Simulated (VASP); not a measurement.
## RaTe: single point with r2SCAN

Crystal: RaTe.

```
Ra Te
1.0
    -0.03633    3.63293    3.63293
     3.59660    0.00000    3.59660
     3.63293    3.63293   -0.03633
Ra Te
1 1
Direct
  0.50000 0.50000 0.50000
  0.00000 0.00000 0.00000
```

The cell comes from a database or a generator and needn't be the stable form of this composition.

The cell isn't the ideal one: strain e5 = -0.02, atoms carried along.

```json
{"Program": "VASP 6.6.1", "Task": "single point", "Functional": "r2SCAN", "Potentials or basis": "VASP PAW PBE potentials, release 64 (Ra_sv, Te)", "Cutoff": "520 eV", "k mesh": "6 × 6 × 6", "Occupations": "gaussian, width 0.05 eV", "Spin": "no spin polarisation"}
```

- Pressure: 0.0 GPa
- Band gap on the k mesh: 2.22 eV, indirect (least direct gap 2.44 eV)

Stress tensor (GPa, compression positive):
```
-0.01  0.00  0.21
 0.00 -0.01  0.00
 0.21  0.00 -0.01
```

Levels at points of the mesh, in eV from the valence-band top:
```
           k point  band 5  band 6  band 7  band 8  band 9  band 10  band 11  band 12
(0.00, 0.00, 0.00)   -9.58   -0.06   -0.03    0.00    2.92     3.66     3.74     3.81
(0.50, 0.00, 0.00)   -8.67   -2.02   -0.91   -0.85    4.57     5.50     5.93     6.04
(0.00, 0.50, 0.00)   -8.68   -2.01   -0.96   -0.90    4.56     5.53     5.97     6.11
(0.50, 0.50, 0.00)   -9.39   -0.77   -0.26   -0.25    2.22     4.69     5.58     6.64
(0.50, 0.00, 0.50)   -9.39   -0.77   -0.29   -0.22    2.22     4.70     5.59     6.64
```

Run time: 3.1 min on 1 thread of Intel(R) Xeon(R) Platinum 8559C (Emerald Rapids) (shared host), peak memory 0.32 GiB.

Caveat: the PAW data sets were made with another functional, which shifts forces and pressure a little; spin-orbit coupling is left out, which moves the levels of the heavy elements. A k mesh can miss the band edges.
